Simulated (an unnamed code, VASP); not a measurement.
**TaSeS in VASP and in the unnamed code**

```
Ta S Se
1.0
     3.37485    0.00000    0.00000
    -1.68742    2.92270    0.00000
     0.00000    0.00000   32.00000
Ta S Se
1 1 1
Direct
  0.00000 0.00000 0.50224
  0.33333 0.66667 0.54952
  0.33333 0.66667 0.44824
```

The cell was built by a generator and needn't be a form met in nature.

Alike in both runs: functional PBE; dispersion D3(BJ); k mesh 15 × 15 × 1; occupations gaussian, width 0.1 eV; no spin polarisation.

The unnamed code relaxed the structure, and its values are those at the end. VASP's run is a single point on that final structure, the one shown.

```csv
,VASP,unnamed code
version,VASP 6.6.1,unnamed code
potentials or method,"VASP PAW PBE potentials, release 64 (Ta_pv, S, Se)","scalar-relativistic, plane waves, PAW"
plane-wave cutoff (eV),520,420
valence electrons in the cell,23,35
```

|  | VASP | unnamed code | unnamed code less VASP |
| --- | --- | --- | --- |
| gap on the k mesh at the Fermi level (eV) | none | none | - |
| rms of the force components (eV/Å) | 0.015 | 0.002 | -0.0131 |
| work function, face that differs most (eV) | 5.68 | 5.70 | +0.023 |

A gap of «none» marks a metal or a gap that the smearing closes. The two sets of potentials don't hold the same shells in valence.

Spin-orbit coupling is left out, which matters for the levels of Ta.
